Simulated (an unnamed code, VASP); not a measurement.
# Cross-check of HfO2 between VASP and the unnamed code, part 2 of 2

One calculation is typed for both programs; each brings its own data sets. How far apart do they land? The cell is taken from a series of runs on this material, whose earlier steps may have relaxed, scaled, displaced or heated it; both programs get it as it stands.

VASP 6.6.1 and the unnamed code.

So far: Starting point; VASP: zone-centre phonons, PBE.

## (3) the unnamed code: zone-centre phonons, PBE

Level of this step: the unnamed code beside VASP: Kohn-Sham DFT, plane waves, PBE (unnamed code).

The unnamed code runs on its PAW soft_1 files.

The same cell, functional and mesh now go to the unnamed code, which takes its cutoff from its data sets.

File input.yaml:

```yaml
crystal:
  lattice:
    - [3.4150024423, 0.0, 0.0]
    - [-1.7075012212, 2.957478869, 0.0]
    - [0.0, 0.0, 28.308]
  atoms:
    - { symbol: Hf, position: [0.0, 0.0, 0.3532570298] }
    - { symbol: O, position: [0.3333333333, 0.6666666667, 0.3848788199] }
    - { symbol: O, position: [0.6666666667, 0.3333333333, 0.3216352397] }
  periodic: [true, true, false]
kpoints:
  mp_grid: { grid: [9, 9, 1] }
hamiltonian:
  xc: pbe
  pseudopotentials: { kind: paw, paw: { folder: soft_1 } }
scf:
  occupations: { method: fixed }
output:
  eigenvalues: true
phonons:
  method: dfpt
```

On the command line:

```sh
dft run input.yaml --threads 4 --pin off --max-ram 16384MiB --backend cpu --events-out ev --progress --plain --runs-dir out
```

Numbers of over 12 decimals in the logs are rounded to 6 here.

The program printed:

```text
Warning: crystal.symmetry: narrowed to the stabiliser of the run's FFT grids — unitary ops 12 → 6. A phonons.method: dfpt run fills in the rows of the dynamical matrix that it does not solve by its symmetry operations, which is exact only for operations that map its FFT grids onto themselves: filled in by any other, the frequencies could depend on the order in which like atoms are typed, or, by more than the grids' own error, on where the crystal sits among the grids' points. Excluded: 6 operations. The run can therefore solve more perturbations, solve them on more k-points, or both, and cost more. [rest of the remark cut]
Engine: dft, aarch64-unknown-linux-gnu
Pseudopotentials: kind: paw
Pseudopotential: Hf, paw, valence charge 26, recommended cutoff 420 eV (normal), soft_1/Hf.paw
Pseudopotential: O, paw, valence charge 6, recommended cutoff 420 eV (normal), soft_1/O.paw
Functional definition: PBE
  parameter kappa = 0.804
  parameter beta = 0.066725
  exchange = pbe_x(kappa = kappa, mu = beta*pi^2/3)
  correlation = pbe_c(beta = beta)
Crystal: 3 atoms, lattice volume = 285.905 Å³
Basis set: ecut = 420 eV, 5579 PW (Γ), exchange–correlation on 48×48×384 points (8 copies of the dense FFT grid, shifted against one another)
Bands: 23, of which v1, the nominal top of the filled ones, is band 19 counted from 1 (18 counted from 0)
Symmetry: 12 space group operations
k-points: 25 of 81 (irreducible under 2 space group operations, time reversal used)
Non-local potential: Hf, projectors of the file, l = 0: 3, l = 1: 2, l = 2: 2, l = 3: 3
Non-local potential: O, projectors of the file, l = 0: 2, l = 1: 2, l = 2: 1
PAW form: soft (Blöchl's): semilocal exchange-correlation on the pseudo side does not see the compensation charge
PAW one-centre angular grid: Hf, 590 points (default); XC on 64 Gauss nodes
PAW one-centre angular grid: O, 110 points (default); XC on 64 Gauss nodes
Initial density: superposition of atomic densities (neutral atoms: chi_scale 0, normalization atom)
Initial wavefunctions: pseudopotential atomic-orbital guess
Functional: x = pbe(κ = 0.804, μ = 0.219515), c = pbe(β = 0.066725)
SCF iter   1: F=—  HF=-16866.163262 eV  |F-HF|=—  |Δ(HF+E_count)|=         —  Δρ=7.17e-2  dr2=1.66e1  ethr=3.10e-3  ⟨swp⟩=6.1  Hψ=2833  notcnv=0  defer=48
preconditioner: auto → none  [insulator: Δε(μ)=7.663 eV  Ē_g=17.698 eV  n_scr=16 (ndim 8)  ℏωp=13.2 eV  f_vac=0.812  ε∞_Penn≈1.6]
SCF iter   2: F=—  HF=-16863.849173 eV  |F-HF|=—  |Δ(HF+E_count)|=    2.31e0  Δρ=6.98e-2  dr2=1.04e1  ethr=3.10e-3  ⟨swp⟩=5.0  Hψ=2067  notcnv=0  defer=33
SCF iter   3: F=—  HF=-16861.652922 eV  |F-HF|=—  |Δ(HF+E_count)|=    2.20e0  Δρ=1.13e-2  dr2=3.92e-1  ethr=3.10e-3  ⟨swp⟩=4.9  Hψ=1839  notcnv=0  defer=42
SCF iter   4: F=—  HF=-16861.633057 eV  |F-HF|=—  |Δ(HF+E_count)|=   1.99e-2  Δρ=6.31e-3  dr2=1.50e-1  ethr=1.03e-3  ⟨swp⟩=4.0  Hψ=1432  notcnv=0  defer=47
SCF iter   5: F=—  HF=-16861.593991 eV  |F-HF|=—  |Δ(HF+E_count)|=   3.91e-2  Δρ=2.91e-3  dr2=3.55e-2  ethr=3.95e-4  ⟨swp⟩=3.2  Hψ=1174  notcnv=0  defer=46
SCF iter   6: F=—  HF=-16861.583730 eV  |F-HF|=—  |Δ(HF+E_count)|=   1.03e-2  Δρ=6.20e-4  dr2=1.52e-3  ethr=9.35e-5  ⟨swp⟩=3.3  Hψ=1148  notcnv=0  defer=46
SCF iter   7: F=—  HF=-16861.583861 eV  |F-HF|=—  |Δ(HF+E_count)|=   1.30e-4  Δρ=3.52e-4  dr2=4.19e-4  ethr=4.00e-6  ⟨swp⟩=3.2  Hψ=1417  notcnv=0  defer=49
SCF iter   8: F=—  HF=-16861.583763 eV  |F-HF|=—  |Δ(HF+E_count)|=   9.75e-5  Δρ=7.51e-5  dr2=1.92e-5  ethr=1.10e-6  ⟨swp⟩=2.6  Hψ=1172  notcnv=0  defer=48
SCF iter   9: F=—  HF=-16861.583746 eV  |F-HF|=—  |Δ(HF+E_count)|=   1.66e-5  Δρ=3.07e-5  dr2=3.94e-6  ethr=5.05e-8  ⟨swp⟩=3.4  Hψ=1247  notcnv=0  defer=48
SCF iter  10: F=—  HF=-16861.583735 eV  |F-HF|=—  |Δ(HF+E_count)|=   1.11e-5  Δρ=7.45e-6  dr2=1.92e-7  ethr=1.04e-8  ⟨swp⟩=2.8  Hψ=1102  notcnv=0  defer=45
SCF iter  11: F=—  HF=-16861.583735 eV  |F-HF|=—  |Δ(HF+E_count)|=   7.19e-8  Δρ=1.95e-6  dr2=1.12e-8  ethr=5.05e-10  ⟨swp⟩=3.0  Hψ=1210  notcnv=0  defer=44
SCF iter  12: F=—  HF=-16861.583735 eV  |F-HF|=—  |Δ(HF+E_count)|=   1.93e-9  Δρ=2.74e-7  dr2=1.66e-10  ethr=2.95e-11  ⟨swp⟩=3.3  Hψ=1206  notcnv=0  defer=44
SCF iter  13: F=-16861.583735 eV  HF=-16861.583735 eV  |F-HF|=1.09e-11  |Δ(HF+E_count)|=  7.28e-12  Δρ=5.92e-8  dr2=7.98e-12  ethr=1.00e-12  ⟨swp⟩=19.0  Hψ=5690  notcnv=0
SCF 1 converged in 13 iterations: F = -16861.583735 eV  dr2 = 7.98e-12
  greatest PAW one-centre occupation: 0.999 electrons in one spin orbital (limit 2), on the Hf atom at site 0 (counted from 0), in its partial waves of l = 0
DFPT response loops at Γ: preconditioner auto → none (the input reference at scf.mixing.eps_inf says where Resta's filter doesn't serve); β = 0.50; Broyden in place of MSR1
SCF converged after 13 iterations
Free energy (F): -16861.583735 eV
Harris-Foulkes:  -16861.583735 eV  (|F-HF|=1.09e-11)
Internal energy: -16861.583735 eV  (E = F + TS)
E sigma→0 (E₀):  -16861.583735 eV
Fermi energy:    -7.364755 eV
--- Per-component energies (eV) ---
  E_band       = -810.073860
  E_kinetic    = 734.252055
  E_local      = -88663.721822  (includes V_loc(G=0)·N_el)
  E_nonlocal   = 167.559988
  E_hartree    = 43765.927507
  E_xc         = -407.031999
  E_vxc        = -433.878894  (∫ρ·V_xc dr)
  E_paw        = -8023.279463  (= ΣΔE_a)
  E_vpaw       = -146.142187  (= ΣTr[D̂ρ^β])
  E_aug_tail   = 0.001645  (compensation charges beyond the density's cutoff)
  E_ewald      = 35564.708353
  E_smearing   = -0.000000  (= −TS)
  E_closure    = 0.000000  (closes the sum)
  Σ components = -16861.583735   (vs F -16861.583735, Δ=0.00e0)
--- Band table (eV; the first three rows and the last of 25) ---
  k-point 0: bands = [... 15 lower, -10.1003, -7.9309, -7.6070, -7.6070, -2.7943, -2.6565, -2.6565, -0.6396]
  k-point 1: bands = [... 15 lower, -10.0224, -8.0676, -7.7730, -7.7669, -2.6801, -2.4256, -2.3977, -0.5344]
  k-point 2: bands = [... 15 lower, -9.9718, -8.6539, -8.1147, -7.5247, -2.6251, -1.9753, -1.9166, -0.2775]
  k-point 24: bands = [... 15 lower, -9.8662, -8.6181, -8.4642, -7.4060, -2.6046, -1.8112, -1.5910, 0.7073]
--- Phonons (Γ-DFPT): 6 representative perturbations + reference, on 25 of 81 k-points (Σ response iterations 29) ---
  ASR residual: 4.088e-5 → 0.000e0 eV/Å²; symmetrization residual: 3.628e-6 eV/Å²
  The last average, over the group as it would stand without the narrowing to the FFT grids, took up to 1.554e-6 eV/Å² of the zone centre's force constants
  ASR residual per site (eV/Å²): 4.09e-5 9.33e-6 1.28e-5
  Γ frequencies (cm⁻¹): 0.00 0.00 0.00 150.70 150.70 470.72 470.72 472.27 490.24
  non-analytic LO–TO correction: not included (Born effective charges unavailable; polar crystals: no LO–TO splitting at Γ)
```

It took 38 s on 4 threads of Arm Neoverse V1, shared host; peak memory 0.99 GiB.

In the SCF lines HF is the Harris–Foulkes energy and dr2 the Hartree energy of the density residual, in eV; the loop may stop once dr2 is under the threshold and the program's other checks hold. Hψ counts applications of the Hamiltonian.

## (4) Comparison

Known differences besides the potentials themselves: fixed occupations in the unnamed code, narrow Gaussian smearing in VASP; the unnamed code cuts the interaction across the vacuum, VASP repeats the sheet without a dipole correction; the data sets hold 38 valence electrons in the unnamed code (on its PAW soft_1 files) and 22 in VASP; the cutoff is 420 eV in the unnamed code and 600 eV in VASP. Total energies have different zeros and are not compared.

The two programs side by side:

```csv
quantity,unnamed code,VASP,difference
optical mode 1 to 2 (cm⁻¹),150.7,137.5,+9.58 %
optical mode 3 to 4 (cm⁻¹),470.7,465.0,+1.24 %
optical mode 5 (cm⁻¹),472.3,466.7,+1.19 %
optical mode 6 (cm⁻¹),490.2,489.4,+0.17 %
```

Modes are paired by rising frequency, not by their patterns, so a pair may set unlike modes beside each other; they are those without the splitting of longitudinal modes. Where the cell holds vacuum, a pressure given here is an average over it and none of the material.

## (5) What the set-up changes

Further runs change the set-up of one program: the unnamed code's method, potentials or start, or VASP's data sets, cutoff or form of LDA. The table gives the unnamed code less VASP for each quantity, since a change that brings one quantity closer may part another.

```csv
run,optical mode 1 to 2 (%),optical mode 3 to 4 (%),optical mode 5 (%),optical mode 6 (%)
as above,9.6,1.2,1.2,0.17
VASP with the data sets Hf_sv and O,-1.5,0.60,0.88,0.0053
```

## (6) Outcome

| Property | Result |
| --- | --- |
| r.m.s. difference of the optical zone-centre modes, each program's sorted by frequency (zone-centre phonons, PBE) | 8.6 cm⁻¹ |
| difference in optical mode 1 to 2 (zone-centre phonons, PBE) | +9.6 % |

What this shows: The r.m.s. difference of the optical zone-centre modes, each program's sorted by frequency is 8.6 cm⁻¹ (zone-centre phonons, PBE). The data sets hold unlike numbers of valence electrons (38 in the unnamed code and 22 in VASP), so part of the differences may come from the potentials. Among the rows given in per cent, the largest difference of the zone-centre phonons, PBE pair is in optical mode 1 to 2, +9.6 %. Zone-centre phonons, PBE, VASP with the data sets Hf_sv and O: the difference in optical mode 1 to 2 goes from 9.6 to -1.5 %; the difference in optical mode 3 to 4 goes from 1.2 to 0.60 %; the difference in optical mode 5 goes from 1.2 to 0.88 %; the difference in optical mode 6 goes from 0.17 to 0.0053 %. Such differences can come from data sets, numerical settings and the points named under the comparisons, not from the functional's error against experiment.

[Lines on the potential files, build, host, timing and source positions are cut from VASP's logs without a mark.]

[Logs are printed without paths, hosts, clocks, repeated set-up lines and the standing remarks that a program may print on its own settings, such as how far it seeks lower states.]

[Hosts, paths, dates, database ids (printed as entryN), source tags and the programs' standing remarks are cut or masked in the printed files.]

[VASP runs that did not converge can be left out without a line of their own.]
